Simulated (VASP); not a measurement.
InAgTe$_{2}$ (relaxed from the chalcopyrite structure, space group I-42d): computed properties

These are r2SCAN meta-GGA, VASP's PBE PAW potentials (set 64) (plane waves; VASP) values and carry that method's errors.

```
Property                                                                                     Value
---------------------------------------------  ---------------------------------------------------
space group                                                                            I-42d (122)
cell                                           a = b = 6.5051 Å, c = 12.8398 Å, α = β = γ = 90.00°
volume per atom                                                                      33.96 Å³/atom
band gap (over mesh and band path)                                                         0.54 eV
smallest direct gap (over mesh and band path)                                              0.54 eV
band-edge character                                                                 direct, Γ to Γ
density                                                                                 5.84 g/cm³
```

AgInTe2 is modelled in the tetragonal space group I-42d (No. 122), the chalcopyrite structure, Pearson symbol tI16. Lattice parameters: a = b = 6.5051 Å, c = 12.8398 Å, α = β = γ = 90.00°. Ag on 4a is coordinated by 4 Te at 2.791 Å (tetrahedral). In on 4b has 4 Te at 2.819 Å (tetrahedral). Te on 8d is coordinated by 2 Ag at 2.791 Å and 2 In at 2.819 Å (tetrahedral). (Neighbours: up to the widest gap in distance over summed covalent radii, below 1.35, at either atom; cation-cation and far metal-metal contacts left out.)
(The calculation used a cell of 8 atoms; values per cell refer to that cell.)

Unless said otherwise, spin-orbit coupling is left out, though it shifts the bands of the heavy elements here.

The structure was generated: InAgTe2 was put into the chalcopyrite type (I-42d), which need not be its known phase. It was relaxed first. Symmetry was kept, so distortions that lower it aren't found.
